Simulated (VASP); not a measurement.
Here is the system:

```
CELL_PARAMETERS angstrom
      3.20630     0.00000     0.00000
      0.00000     4.53439     0.00000
      0.00000     0.00000    24.66663
ATOMIC_POSITIONS crystal
  Hf 0.00000 0.00000 0.34095
  Hf 0.50000 0.50000 0.39880
  Hf 0.00000 0.00000 0.46633
  Hf 0.50000 0.50000 0.53367
  Hf 0.00000 0.00000 0.60120
  Hf 0.50000 0.50000 0.65905
  N  0.50000 0.00000 0.40138
  N  0.00000 0.50000 0.34077
  N  0.50000 0.00000 0.53229
  N  0.00000 0.50000 0.46771
  N  0.50000 0.00000 0.65923
  N  0.00000 0.50000 0.59862
```

Level of theory: PBE GGA, VASP's PBE PAW potentials (set 64) (plane waves; VASP). Settings: PREC = Normal, 450 eV cut-off, 9×6×1 Γ-centred mesh, first-order Methfessel-Paxton smearing of 0.10 eV, potentials Hf_pv N.

Unless said otherwise, spin-orbit coupling is left out, though it shifts the bands of the heavy elements here.

Predict the energy per atom (σ→0), band gap (on the k-mesh) with the smallest direct gap where there is one.

The band gap (on the k-mesh) is none (metal, semimetal or under 0.01 eV). The energy per atom (σ→0) comes out as -10.486 eV/atom.

The cell is a thin slab with vacuum, built from HfN (rock salt): (110) face.
